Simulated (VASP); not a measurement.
## Adsorption of H2S on Si(100), buckled dimers

Does H2S stick to Si(100), buckled dimers, and does it stay whole? The molecule starts over a lower dimer atom site, upright.

Main program and level: VASP 6.6.1; PBE with D3(BJ); plane waves and PAW (Si, H), in the first sound run; inputs show where later runs differ.

### Step 1. Set-up

The cell holds 32 atoms: 24 Si and 8 H. Cell: a = 7.707 Å, b = 7.707 Å, c = 25.734 Å, α = 90.0°, β = 90.0°, γ = 90.0°. It derives from Si. six layers of Si with buckled dimers on top and H below. Vacuum lies along c.

### Step 2. Surface relaxation

The free atoms relax, while those held by selective dynamics keep their cut positions.

File INCAR:

```
SYSTEM = Si3H
PREC = Normal
ENCUT = 300
EDIFF = 1E-05
NELM = 120
ISMEAR = 0
SIGMA = 0.05
LREAL = Auto
ALGO = Fast
GGA = PE
IVDW = 12
NBANDS = 80
LORBIT = 11
LWAVE = .FALSE.
LCHARG = .FALSE.
KPAR = 4
NCORE = 2
LASPH = .TRUE.
IBRION = 2
NSW = 40
ISIF = 2
EDIFFG = -0.03
POTIM = 0.4
MAXMIX = 40
IDIPOL = 3
LDIPOL = .TRUE.
DIPOL = 0.5 0.5 0.42
```

File POSCAR:

```
Si3H
1.0
    7.7074639149      0.0000000000      0.0000000000
    0.0000000000      7.7074639149      0.0000000000
    0.0000000000      0.0000000000     25.7344880000
Si H
24 8
Selective dynamics
Direct
    0.0000000000      0.0000000000      0.3304037000  F F F
    0.5000000000      0.0000000000      0.3304037000  F F F
    0.0000000000      0.5000000000      0.3304037000  F F F
    0.5000000000      0.5000000000      0.3304037000  F F F
    0.2500000000      0.0000000000      0.3833482100  F F F
    0.7500000000      0.0000000000      0.3833482100  F F F
    0.2500000000      0.5000000000      0.3833482100  F F F
    0.7500000000      0.5000000000      0.3833482100  F F F
    0.2500000000      0.2500000000      0.4362927300  T T T
    0.7500000000      0.2500000000      0.4362927300  T T T
    0.2500000000      0.7500000000      0.4362927300  T T T
    0.7500000000      0.7500000000      0.4362927300  T T T
    0.0000000000      0.2500000000      0.4892372400  T T T
    0.5000000000      0.2500000000      0.4892372400  T T T
    0.0000000000      0.7500000000      0.4892372400  T T T
    0.5000000000      0.7500000000      0.4892372400  T T T
    0.0000000000      0.0000000000      0.5421817600  T T T
    0.5000000000      0.0000000000      0.5421817600  T T T
    0.0000000000      0.5000000000      0.5421817600  T T T
    0.5000000000      0.5000000000      0.5421817600  T T T
    0.2500000000      0.0973082700      0.6067837800  T T T
    0.7500000000      0.0973082700      0.5795829300  T T T
    0.2500000000      0.4026917300      0.5795829300  T T T
    0.7500000000      0.4026917300      0.6067837800  T T T
    0.0000000000      0.1430561400      0.2914377000  F F F
    0.0000000000      0.8569438600      0.2914377000  F F F
    0.5000000000      0.1430561400      0.2914377000  F F F
    0.5000000000      0.8569438600      0.2914377000  F F F
    0.0000000000      0.6430561400      0.2914377000  F F F
    0.0000000000      0.3569438600      0.2914377000  F F F
    0.5000000000      0.6430561400      0.2914377000  F F F
    0.5000000000      0.3569438600      0.2914377000  F F F
```

File KPOINTS:

```
Automatic mesh
0
Gamma
3 3 1
0 0 0
```

PAW data sets: Si and H (PBE family, release 64).

Started as:

```console
mpirun -np 8 vasp_std
```

The log of the run:

```text
[banner, memory and clock lines left out]
running    8 mpi-ranks, on    1 nodes
 distrk:  each k-point on    2 cores,    4 groups
 distr:  one band on    2 cores,    1 groups

 POSCAR found type information on POSCAR SiH
 POSCAR found :  2 types and      32 ions
 LDA part: xc-table for (Slater+PW92), standard interpolation
 POSCAR, INCAR and KPOINTS ok, starting setup
 FFT: planning ... GRIDC
 FFT: planning ... GRID_SOFT
 FFT: planning ... GRID
 WAVECAR not read
 entering main loop
       N       E                     dE             d eps       ncg     rms          rms(c)
DAV:   1     0.388706102125E+03    0.38871E+03   -0.24760E+04   640   0.609E+02
DAV:   2    -0.107397279229E+03   -0.49610E+03   -0.47796E+03   888   0.151E+02
DAV:   3    -0.152947294745E+03   -0.45550E+02   -0.44808E+02   752   0.462E+01
DAV:   4    -0.154486593086E+03   -0.15393E+01   -0.15335E+01   936   0.101E+01
DAV:   5    -0.154543536550E+03   -0.56943E-01   -0.56922E-01   920   0.180E+00    0.192E+01
RMM:   6    -0.150748848636E+03    0.37947E+01   -0.26738E+00   640   0.298E+00    0.113E+01
RMM:   7    -0.149332784283E+03    0.14161E+01   -0.44189E+00   642   0.435E+00    0.161E+00
RMM:   8    -0.149297537140E+03    0.35247E-01   -0.49900E-01   662   0.186E+00    0.948E-01
RMM:   9    -0.149269166406E+03    0.28371E-01   -0.16865E-01   665   0.965E-01    0.329E-01
RMM:  10    -0.149268771180E+03    0.39523E-03   -0.37594E-02   729   0.464E-01    0.294E-01
RMM:  11    -0.149268147693E+03    0.62349E-03   -0.72400E-03   676   0.226E-01    0.128E-01
RMM:  12    -0.149267325294E+03    0.82240E-03   -0.53885E-03   656   0.164E-01    0.576E-02
RMM:  13    -0.149269324212E+03   -0.19989E-02   -0.16580E-03   683   0.963E-02    0.313E-02
RMM:  14    -0.149270598766E+03   -0.12746E-02   -0.66050E-04   661   0.589E-02    0.204E-02
RMM:  15    -0.149271754784E+03   -0.11560E-02   -0.29325E-04   625   0.385E-02    0.126E-02
RMM:  16    -0.149272154182E+03   -0.39940E-03   -0.87500E-05   559   0.228E-02    0.751E-03
RMM:  17    -0.149272570608E+03   -0.41643E-03   -0.49729E-05   515   0.159E-02    0.383E-03
RMM:  18    -0.149272680458E+03   -0.10985E-03   -0.16723E-05   458   0.949E-03    0.307E-03
RMM:  19    -0.149272781001E+03   -0.10054E-03   -0.82024E-06   434   0.639E-03    0.117E-03
RMM:  20    -0.149272813796E+03   -0.32795E-04   -0.33759E-06   405   0.418E-03    0.963E-04
RMM:  21    -0.149272839809E+03   -0.26013E-04   -0.15507E-06   357   0.290E-03    0.586E-04
RMM:  22    -0.149272855205E+03   -0.15396E-04   -0.77480E-07   281   0.228E-03    0.291E-04
RMM:  23    -0.149272861774E+03   -0.65686E-05   -0.37485E-07   258   0.209E-03
   1 F= -.15552067E+03 E0= -.15552018E+03  d E =-.155521E+03
 curvature:   0.00 expect dE= 0.000E+00 dE for cont linesearch  0.000E+00
 trial: gam= 0.00000 g(F)=  0.450E+00 g(S)=  0.000E+00 ort = 0.000E+00 (trialstep = 0.100E+01)
 search vector abs. value=  0.450E+00
 bond charge predicted
       N       E                     dE             d eps       ncg     rms          rms(c)
DAV:   1    -0.149691875185E+03   -0.41902E+00   -0.39876E+00   704   0.451E+00    0.931E-01
RMM:   2    -0.149693514499E+03   -0.16393E-02   -0.21523E-01   646   0.127E+00    0.364E-01
RMM:   3    -0.149703651665E+03   -0.10137E-01   -0.45840E-02   667   0.648E-01    0.163E-01
RMM:   4    -0.149704936740E+03   -0.12851E-02   -0.13529E-02   706   0.334E-01    0.134E-01
RMM:   5    -0.149705537034E+03   -0.60029E-03   -0.22959E-03   673   0.140E-01    0.332E-02
RMM:   6    -0.149705459652E+03    0.77382E-04   -0.68158E-04   733   0.738E-02    0.132E-02
RMM:   7    -0.149705630654E+03   -0.17100E-03   -0.12931E-04   645   0.295E-02    0.802E-03
RMM:   8    -0.149705680532E+03   -0.49878E-04   -0.24452E-05   468   0.125E-02    0.381E-03
RMM:   9    -0.149705699513E+03   -0.18981E-04   -0.79448E-06   441   0.710E-03    0.180E-03
RMM:  10    -0.149705701485E+03   -0.19724E-05   -0.24511E-06   420   0.451E-03
   2 F= -.15592562E+03 E0= -.15592549E+03  d E =-.404950E+00
[... from here on, the cycles between the ionic steps are left out ...]
   3 F= -.15634143E+03 E0= -.15634124E+03  d E =-.820758E+00
   4 F= -.15635694E+03 E0= -.15635673E+03  d E =-.836267E+00
   5 F= -.15635867E+03 E0= -.15635846E+03  d E =-.838000E+00
   6 F= -.15647574E+03 E0= -.15647549E+03  d E =-.117071E+00
   7 F= -.15650621E+03 E0= -.15650597E+03  d E =-.147535E+00
   8 F= -.15657040E+03 E0= -.15657015E+03  d E =-.641877E-01
   9 F= -.15658024E+03 E0= -.15657998E+03  d E =-.740276E-01
  10 F= -.15660102E+03 E0= -.15660093E+03  d E =-.207839E-01
  11 F= -.15660568E+03 E0= -.15660564E+03  d E =-.254392E-01
  12 F= -.15661226E+03 E0= -.15661225E+03  d E =-.658385E-02
  13 F= -.15661253E+03 E0= -.15661252E+03  d E =-.685148E-02
  14 F= -.15661690E+03 E0= -.15661690E+03  d E =-.437516E-02
  15 F= -.15661733E+03 E0= -.15661733E+03  d E =-.480548E-02
  16 F= -.15661944E+03 E0= -.15661943E+03  d E =-.210685E-02
  17 F= -.15661975E+03 E0= -.15661974E+03  d E =-.241305E-02
  18 F= -.15662062E+03 E0= -.15662060E+03  d E =-.869887E-03
  19 F= -.15662071E+03 E0= -.15662069E+03  d E =-.961518E-03
 curvature:  -2.32 expect dE=-0.623E-03 dE for cont linesearch -0.269E-05
 trial: gam= 0.25394 g(F)=  0.268E-03 g(S)=  0.000E+00 ort = 0.469E-04 (trialstep = 0.261E+01)
 search vector abs. value=  0.414E-03
 bond charge predicted
       N       E                     dE             d eps       ncg     rms          rms(c)
DAV:   1    -0.150402445526E+03    0.23605E-03   -0.21131E-02   688   0.355E-01    0.671E-02
RMM:   2    -0.150402343803E+03    0.10172E-03   -0.10784E-03   644   0.929E-02    0.655E-02
RMM:   3    -0.150402504386E+03   -0.16058E-03   -0.28003E-04   665   0.483E-02    0.326E-02
RMM:   4    -0.150402529199E+03   -0.24813E-04   -0.68726E-05   618   0.251E-02    0.265E-02
RMM:   5    -0.150402550335E+03   -0.21136E-04   -0.14219E-05   435   0.118E-02    0.279E-02
RMM:   6    -0.150402555239E+03   -0.49045E-05   -0.33812E-06   417   0.643E-03
  20 F= -.15662095E+03 E0= -.15662093E+03  d E =-.241494E-03
 trial-energy change:   -0.000241  1 .order   -0.000280   -0.000730    0.000170
 step:   2.1158(harm=  2.1158)  dis= 0.00283  next Energy=  -156.621004 (dE=-0.296E-03)
 reached required accuracy - stopping structural energy minimisation
```

Wall time 4 min (8 MPI ranks of Intel Xeon 6975P-C (Granite Rapids), shared host); peak memory 2.9 GiB.

The logs omit lines about the potential files and the build; timing stands in the text.

Parts of OUTCAR (step 2):

```text
ion  position               nearest neighbor table
   1  0.000  0.000  0.330-  25 1.49  26 1.49   5 2.36   6 2.36
   2  0.500  0.000  0.330-  27 1.49  28 1.49   5 2.36   6 2.36
   3  0.000  0.500  0.330-  29 1.49  30 1.49   7 2.36   8 2.36
   4  0.500  0.500  0.330-  31 1.49  32 1.49   7 2.36   8 2.36
   5  0.250  0.000  0.383-   1 2.36   2 2.36   9 2.36  11 2.36
   6  0.750  0.000  0.383-   1 2.36   2 2.36  10 2.36  12 2.36
   7  0.250  0.500  0.383-   3 2.36   4 2.36   9 2.36  11 2.36
   8  0.750  0.500  0.383-   3 2.36   4 2.36  10 2.36  12 2.36
   9  0.250  0.250  0.436-  13 2.36  14 2.36   5 2.36   7 2.36
  10  0.750  0.250  0.436-  13 2.36  14 2.36   6 2.36   8 2.36
  11  0.250  0.750  0.436-  15 2.36  16 2.36   5 2.36   7 2.36
  12  0.750  0.750  0.436-  15 2.36  16 2.36   6 2.36   8 2.36
  13  0.000  0.250  0.489-   9 2.36  10 2.36  17 2.36  19 2.36
  14  0.500  0.250  0.489-   9 2.36  10 2.36  18 2.36  20 2.36
  15  0.000  0.750  0.489-  11 2.36  12 2.36  17 2.36  19 2.36
  16  0.500  0.750  0.489-  11 2.36  12 2.36  18 2.36  20 2.36
  17  0.000  0.000  0.542-  22 2.28  15 2.36  13 2.36  21 2.65
  18  0.500  0.000  0.542-  22 2.28  16 2.36  14 2.36  21 2.65
  19  0.000  0.500  0.542-  23 2.28  15 2.36  13 2.36  24 2.65
  20  0.500  0.500  0.542-  23 2.28  16 2.36  14 2.36  24 2.65
  21  0.250  0.097  0.607-  23 2.46  18 2.65  17 2.65
  22  0.750  0.097  0.580-  17 2.28  18 2.28  24 2.46
  23  0.250  0.403  0.580-  19 2.28  20 2.28  21 2.46
  24  0.750  0.403  0.607-  22 2.46  20 2.65  19 2.65
  25  0.000  0.143  0.291-   1 1.49
  26  0.000  0.857  0.291-   1 1.49
  27  0.500  0.143  0.291-   2 1.49
  28  0.500  0.857  0.291-   2 1.49
  29  0.000  0.643  0.291-   3 1.49
  30  0.000  0.357  0.291-   3 1.49
  31  0.500  0.643  0.291-   4 1.49
  32  0.500  0.357  0.291-   4 1.49

  LATTYP: Found a simple tetragonal cell.
 ALAT       =     7.7074639149
 C/A-ratio  =     3.3389047661

 Subroutine GETGRP returns: Found  4 space group operations
 (whereof  1 operations were pure point group operations)

The static configuration has the point symmetry C_1 .
 The point group associated with its full space group is C_2v.

 Found      4 irreducible k-points:

   k-points           NKPTS =      4   k-points in BZ     NKDIM =      4   number of bands    NBANDS=     80

   dimension x,y,z NGX =    36 NGY =   36 NGZ =  112
   dimension x,y,z NGXF=    72 NGYF=   72 NGZF=  224

   ENCUT  =  300.0 eV  22.05 Ry    4.70 a.u.  10.89 10.89 36.34*2*pi/ulx,y,z

   NELECT =     104.0000    total number of electrons

 k-points in reciprocal lattice and weights: Automatic mesh
   0.00000000  0.00000000  0.00000000       0.111
   0.33333333  0.00000000  0.00000000       0.222
   0.00000000  0.33333333  0.00000000       0.222
   0.33333333  0.33333333  0.00000000       0.444

 Edisp (eV)   -6.21802

 dipolmoment           0.000000      0.000000      0.027082 electrons x Angstroem

 average (electrostatic) potential at core
       1 -90.0507       2 -90.0507       3 -90.0507       4 -90.0507       5 -90.4021
       6 -90.4211       7 -90.4211       8 -90.4021       9 -90.3275      10 -90.3275
      11 -90.6499      12 -90.6499      13 -90.4909      14 -90.4909      15 -90.7189
      16 -90.7189      17 -90.5787      18 -90.5787      19 -90.5787      20 -90.5787
      21 -90.1469      22 -91.0199      23 -91.0199      24 -90.1469      25 -37.6489
      26 -37.5668      27 -37.6489      28 -37.5668      29 -37.5668      30 -37.6489
      31 -37.5668      32 -37.6489

 E-fermi :  -1.5242

 k-point     1 :       0.0000    0.0000    0.0000
  band No.  band energies     occupation
    ...
     48      -2.2897      2.00000
     49      -2.1790      2.00000
     50      -2.1403      2.00000
     51      -1.9111      2.00000
     52      -1.8964      2.00000
     53      -1.4124      0.00157
     54      -0.5704      0.00000
     55      -0.4875      0.00000
     56      -0.3998      0.00000
     57      -0.1785      0.00000
    ...

 k-point     2 :       0.3333    0.0000    0.0000
  band No.  band energies     occupation
    ...
     48      -2.6170      2.00000
     49      -2.2650      2.00000
     50      -2.1945      2.00000
     51      -2.0781      2.00000
     52      -1.7353      2.00000
     53      -0.7867      0.00000
     54      -0.6429      0.00000
     55       0.0153      0.00000
     56       0.2035      0.00000
     57       0.4169      0.00000
    ...

 k-point     3 :       0.0000    0.3333    0.0000
  band No.  band energies     occupation
    ...
     48      -2.4106      2.00000
     49      -2.1639      2.00000
     50      -1.9860      2.00000
     51      -1.8528      2.00000
     52      -1.7959      2.00000
     53      -1.2946      0.00000
     54      -0.5595      0.00000
     55       0.0145      0.00000
     56       0.1762      0.00000
     57       0.2854      0.00000
    ...

 Edisp (eV)   -6.21839

  Total      -5.62958     4.55270    -6.23335     0.00000     0.00000     0.00000
  in kB      -5.89995     4.77135    -6.53271     0.00000     0.00000     0.00000
  external pressure =       -2.55 kB  Pullay stress =        0.00 kB

  energy-cutoff  :      300.00
  volume of cell :     1528.76
      direct lattice vectors                 reciprocal lattice vectors
     7.707463915  0.000000000  0.000000000     0.129744364  0.000000000  0.000000000
     0.000000000  7.707463915  0.000000000     0.000000000  0.129744364  0.000000000
     0.000000000  0.000000000 25.734488000     0.000000000  0.000000000  0.038858360

 POSITION                                       TOTAL-FORCE (eV/Angst)
 -----------------------------------------------------------------------------------
      0.00000      0.00000      8.50277         0.002482     -0.158026     -0.272359
      3.85373      0.00000      8.50277        -0.002482     -0.158026     -0.272359
      0.00000      3.85373      8.50277        -0.002482      0.158026     -0.272359
      3.85373      3.85373      8.50277         0.002482      0.158026     -0.272359
      1.92687      0.00000      9.86527         0.000000     -0.456231     -0.314419
      5.78060      0.00000      9.86527         0.000000     -0.306972     -0.299418
      1.92687      3.85373      9.86527        -0.000000      0.306972     -0.299418
      5.78060      3.85373      9.86527         0.000000      0.456231     -0.314419
      1.92687      1.91881     11.14833         0.000000     -0.020737     -0.000992
      5.78060      1.93493     11.14833         0.000000      0.020737     -0.000992
      1.92687      5.77153     11.29155        -0.000000      0.000224     -0.018950
      5.78060      5.78967     11.29155         0.000000     -0.000224     -0.018950
      0.00000      1.92687     12.45736         0.000000      0.000000      0.002976
      3.85373      1.92687     12.45736         0.000000      0.000000      0.002976
      0.00000      5.78060     12.69993         0.000000      0.000000      0.003410
      3.85373      5.78060     12.69993         0.000000      0.000000      0.003410
      0.11513      0.09334     13.96965         0.005511     -0.001873     -0.009477
      3.73860      0.09334     13.96965        -0.005511     -0.001873     -0.009477
      7.59233      3.76040     13.96965        -0.005511      0.001873     -0.009477
      3.96886      3.76040     13.96965         0.005511      0.001873     -0.009477
      1.92687      0.62174     15.43935         0.000000      0.004141     -0.004174
      5.78060      0.98005     14.71282         0.000000     -0.013227     -0.000257
      1.92687      2.87368     14.71282         0.000000      0.013227     -0.000257
      5.78060      3.23199     15.43935         0.000000     -0.004141     -0.004174
      0.00000      1.10260      7.50000         0.005178      0.129019      0.315586
      0.00000      6.60486      7.50000        -0.011202     -0.108931      0.282161
      3.85373      1.10260      7.50000        -0.005178      0.129019      0.315586
      3.85373      6.60486      7.50000         0.011202     -0.108931      0.282161
      0.00000      4.95633      7.50000         0.011202      0.108931      0.282161
      0.00000      2.75113      7.50000        -0.005178     -0.129019      0.315586
      3.85373      4.95633      7.50000        -0.011202      0.108931      0.282161
      3.85373      2.75113      7.50000         0.005178     -0.129019      0.315586
 -----------------------------------------------------------------------------------
    total drift:                               -0.000000      0.000000      0.019821

  FREE ENERGIE OF THE ION-ELECTRON SYSTEM (eV)
  ---------------------------------------------------
  free  energy   TOTEN  =      -156.6209492979 eV

  energy  without entropy=     -156.6209048316  energy(sigma->0) =     -156.62092706

 reached required accuracy - stopping structural energy minimisation

 vacuum level on the upper side and lower side of the slab         3.328         3.218

 total charge
# of ion       s       p       d       tot
------------------------------------------
    1        0.745   1.000   0.000   1.745
    2        0.745   1.000   0.000   1.745
    3        0.745   1.000   0.000   1.745
    4        0.745   1.000   0.000   1.745
    5        0.746   0.952   0.000   1.699
    6        0.746   0.951   0.000   1.698
    7        0.746   0.951   0.000   1.698
    8        0.746   0.952   0.000   1.699
    9        0.754   0.971   0.000   1.726
   10        0.754   0.971   0.000   1.726
   11        0.750   0.911   0.000   1.661
   12        0.750   0.911   0.000   1.661
   13        0.764   0.922   0.000   1.686
   14        0.764   0.922   0.000   1.686
   15        0.750   0.907   0.000   1.657
   16        0.750   0.907   0.000   1.657
   17        0.758   0.908   0.000   1.666
   18        0.758   0.908   0.000   1.666
   19        0.758   0.908   0.000   1.666
   20        0.758   0.908   0.000   1.666
   21        0.825   0.814   0.000   1.639
   22        0.813   0.815   0.000   1.628
   23        0.813   0.815   0.000   1.628
   24        0.825   0.814   0.000   1.639
   25        0.572   0.015   0.000   0.586
   26        0.573   0.015   0.000   0.587
   27        0.572   0.015   0.000   0.586
   28        0.573   0.015   0.000   0.587
   29        0.573   0.015   0.000   0.587
   30        0.572   0.015   0.000   0.586
   31        0.573   0.015   0.000   0.587
   32        0.572   0.015   0.000   0.586
--------------------------------------------------
tot         22.888  22.239   0.000  45.127

[... 1 further part left out ...]
```

The gap is read on the k-mesh alone, so it is an upper bound where the band edges lie off the mesh. The run keeps the 4 symmetry operations of its start, so it cannot find a distortion of lower symmetry.

(Part 1 of 10 ends here.)

[Lines on the potential files, build, host, timing and source positions are cut from VASP's logs without a mark.]

[Logs are printed without paths, hosts, clocks, repeated set-up lines and the standing remarks that a program may print on its own settings, such as how far it seeks lower states.]

[Hosts, paths, dates, database ids (printed as entryN), source tags and the programs' standing remarks are cut or masked in the printed files.]

[Runs that stopped without an error message from VASP are left out.]

[In band tables of VASP the shares of atoms and orbitals are scaled to a sum of 1 inside the atoms' spheres.]
